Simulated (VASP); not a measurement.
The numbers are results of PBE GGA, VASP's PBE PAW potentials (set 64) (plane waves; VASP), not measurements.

VASP input:

File KPOINTS:
```
kpoints
0
gamma
8 8 8
```

INCAR:
```
ALGO = Normal
EDIFF = 1E-7
ENCUT = 400
GGA = PE
ISIF = 2
ISMEAR = -5
LASPH = .TRUE.
LCHARG = .TRUE.
LMAXMIX = 4
LORBIT = 11
LREAL = .FALSE.
LWAVE = .FALSE.
NEDOS = 601
NELM = 100
PREC = Accurate
SYSTEM = SrTe
```

File POSCAR:
```
SrTe
1.0
  0.0000000000   3.3617915911   3.3617915911
  3.3617915911   0.0000000000   3.3617915911
  3.3617915911   3.3617915911   0.0000000000
Sr Te
1 1
Cartesian
  0.0000000000   0.0000000000   0.0000000000
  3.3617915911   3.3617915911   3.3617915911
```

POTCAR, in this order: Sr_sv Te (PBE.64 set). Program: vasp_std.

The resulting files:

File OSZICAR:
```
       N       E                     dE             d eps       ncg     rms          rms(c)
DAV:   1     0.629574338931E+02    0.62957E+02   -0.60156E+03   696   0.934E+02
DAV:   2    -0.447471825741E+01   -0.67432E+02   -0.63657E+02   844   0.186E+02
DAV:   3    -0.819509638423E+01   -0.37204E+01   -0.36985E+01   956   0.403E+01
DAV:   4    -0.836343936617E+01   -0.16834E+00   -0.16825E+00  1068   0.853E+00
DAV:   5    -0.836536814374E+01   -0.19288E-02   -0.19283E-02   928   0.992E-01    0.145E+01
DAV:   6    -0.826247556821E+01    0.10289E+00   -0.20641E-01   860   0.258E+00    0.875E+00
DAV:   7    -0.826720003671E+01   -0.47245E-02   -0.23135E-01   980   0.307E+00    0.956E-01
DAV:   8    -0.826648977510E+01    0.71026E-03   -0.27848E-02   848   0.814E-01    0.273E-01
DAV:   9    -0.826676567370E+01   -0.27590E-03   -0.94422E-04   908   0.240E-01    0.834E-02
DAV:  10    -0.826697457725E+01   -0.20890E-03   -0.16919E-04   816   0.908E-02    0.189E-02
DAV:  11    -0.826700269355E+01   -0.28116E-04   -0.31679E-05   884   0.378E-02    0.265E-02
DAV:  12    -0.826700344643E+01   -0.75287E-06   -0.20064E-06  1024   0.798E-03    0.498E-03
DAV:  13    -0.826700351659E+01   -0.70160E-07   -0.40797E-07   880   0.345E-03
   1 F= -.82670035E+01 E0= -.82670035E+01  d E =0.000000E+00
```

OUTCAR:
```
------------------------ aborting loop because EDIFF is reached ----------------------------------------
  FORCE on cell =-STRESS in cart. coord.  units (eV):
  Direction    XX          YY          ZZ          XY          YZ          ZX
  --------------------------------------------------------------------------------------
  Total       -0.0039582     -0.0039582     -0.0039582      0.0000000      0.0000000     -0.0000000
  in kB       -0.0834578     -0.0834578     -0.0834578      0.0000000      0.0000000     -0.0000000
  external PRESSURE =      -0.0834578 kB  Pullay stress =       0.0000000 kB
  volume of cell :       75.99
      direct lattice vectors                 reciprocal lattice vectors
     0.000000000  3.361791591  3.361791591    -0.148730219  0.148730219  0.148730219
     3.361791591  0.000000000  3.361791591     0.148730219 -0.148730219  0.148730219
     3.361791591  3.361791591  0.000000000     0.148730219  0.148730219 -0.148730219
 POSITION                                       TOTAL-FORCE (eV/Angst)
 -----------------------------------------------------------------------------------
      0.00000      0.00000      0.00000         0.000000      0.000000      0.000000
      3.36179      3.36179      3.36179        -0.000000      0.000000     -0.000000
 -----------------------------------------------------------------------------------
    total drift:                                0.000000     -0.000000     -0.000000
  FREE ENERGIE OF THE ION-ELECTRON SYSTEM (eV)
  ---------------------------------------------------
  free  energy   TOTEN  =        -8.2670035166 eV

  energy  without entropy=       -8.2670035166  energy(sigma->0) =       -8.26700352

 total charge

# of ion       s       p       d       tot
------------------------------------------
    1        2.008   5.762   0.181   7.951
    2        1.336   2.141   0.004   3.481
--------------------------------------------------
tot          3.345   7.903   0.184  11.432
```
(Selected blocks of OUTCAR.)

The compound is SrTe in the rock salt structure. It was relaxed first.
